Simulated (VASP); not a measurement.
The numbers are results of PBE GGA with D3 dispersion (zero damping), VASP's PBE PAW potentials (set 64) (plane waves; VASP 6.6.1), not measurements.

A VASP calculation is set up with these files.

File POSCAR:
```
Ni
1.7374790
  0.0000000000   1.0000002439   1.0000002439
  1.0000002439   0.0000000000   1.0000002439
  1.0000002439   1.0000002439   0.0000000000
Ni
1
Cart
  0.0000000000   0.0000000000   0.0000000000
```

**KPOINTS**
```
k-points along high-symmetry lines
15
Line-mode
Reciprocal
  0.000000   0.000000   0.000000 ! GAMMA
  0.500000   0.000000   0.500000 ! X

  0.500000   0.000000   0.500000 ! X
  0.625000   0.250000   0.625000 ! U

  0.375000   0.375000   0.750000 ! K
  0.000000   0.000000   0.000000 ! GAMMA

  0.000000   0.000000   0.000000 ! GAMMA
  0.500000   0.500000   0.500000 ! L

  0.500000   0.500000   0.500000 ! L
  0.500000   0.250000   0.750000 ! W

  0.500000   0.250000   0.750000 ! W
  0.500000   0.000000   0.500000 ! X
```

### INCAR
```
! general
SYSTEM =Ni
PREC   =Accurate
ENCUT  =520
LREAL  =F
LASPH  =T   ! aspherical one-centre terms
ICHARG =11   ! fixed density

! electronic loop
EDIFF  =1E-7   ! SCF stop (eV)
NELM   =100
ALGO   =Normal
LMAXMIX=4   ! l cut-off of mixed one-centre charges

! smearing
ISMEAR =0   ! Gaussian
SIGMA  =0.05   ! width (eV)

! functional
GGA    =PE   ! PBE
IVDW   =11   ! D3, zero damping

! spin
ISPIN  =2
MAGMOM =0.6

! output
LWAVE  =F
LCHARG =F
LORBIT =11
```

POTCAR, in this order: Ni (PBE.64 set). Program: vasp_std. Read from the step before: CHGCAR.

Output of the run:

**OSZICAR**
```
       N       E                     dE             d eps       ncg     rms          rms(c)
DAV:   1     0.236094201480E+02    0.23609E+02   -0.49730E+03  3288   0.148E+03
DAV:   2    -0.547088335793E+01   -0.29080E+02   -0.27867E+02  3306   0.170E+02
DAV:   3    -0.586416340966E+01   -0.39328E+00   -0.39299E+00  4050   0.260E+01
DAV:   4    -0.586709366937E+01   -0.29303E-02   -0.29298E-02  3824   0.181E+00
DAV:   5    -0.586717153003E+01   -0.77861E-04   -0.77857E-04  3989   0.224E-01
DAV:   6    -0.586717429323E+01   -0.27632E-05   -0.27622E-05  4139   0.349E-02
DAV:   7    -0.586717434795E+01   -0.54723E-07   -0.56131E-07  3772   0.391E-03
   1 F= -.62784480E+01 E0= -.62770387E+01  d E =-.281853E-02  mag=     0.6054
```

File OUTCAR:
```



 magnetization (x)

# of ion       s       p       d       tot
------------------------------------------
    1       -0.005  -0.019   0.830   0.806
```
(Selected blocks of OUTCAR.)

**OUTCAR**
```
 val. band max:        9.9580954001   @ k =   0.5089   0.0179   0.5089

 cond. band min:       9.9621803869   @ k =   0.5000   0.0000   0.5000



 spin component 1

 k-point     1 :       0.0000    0.0000    0.0000
  band No.  band energies     occupation
      1       0.6372      1.00000
      2       7.3832      1.00000
      3       7.3832      1.00000
      4       7.3832      1.00000
      5       8.6256      1.00000
      6       8.6256      1.00000
      7      33.9365      0.00000
      8      38.0862      0.00000
      9      38.0862      0.00000

 k-point     2 :       0.0357    0.0000    0.0357
  band No.  band energies     occupation
      1       0.7058      1.00000
      2       7.3577      1.00000
      3       7.4028      1.00000
      4       7.4028      1.00000
      5       8.6020      1.00000
      6       8.6347      1.00000
      7      33.7956      0.00000
      8      37.4681      0.00000
      9      37.4793      0.00000

 k-point     3 :       0.0714    0.0000    0.0714
  band No.  band energies     occupation
      1       0.9101      1.00000
      2       7.2828      1.00000
      3       7.4613      1.00000
      4       7.4613      1.00000
      5       8.5333      1.00000
      6       8.6615      1.00000
      7      33.4312      0.00000
      8      36.2395      0.00000
      9      36.2396      0.00000

 k-point     4 :       0.1071    0.0000    0.1071
  band No.  band energies     occupation
      1       1.2455      1.00000
      2       7.1633      1.00000
      3       7.5577      1.00000
      4       7.5577      1.00000
      5       8.4258      1.00000
      6       8.7049      1.00000
      7      32.9562      0.00000
      8      34.8726      0.00000
      9      34.8727      0.00000

 k-point     5 :       0.1429    0.0000    0.1429
  band No.  band energies     occupation
      1       1.7032      1.00000
      2       7.0065      1.00000
...
```

The density is held fixed in this step, so its total energy and stress have no physical meaning. The site moment of 0.806 is summed over the k-points of the band path, not over a uniform mesh, so it isn't nickel's moment either. Nickel is a metal: the printed band edges only bracket the Fermi level on this path and don't mark a gap.

The compound is Ni in the fcc structure. It was relaxed first.
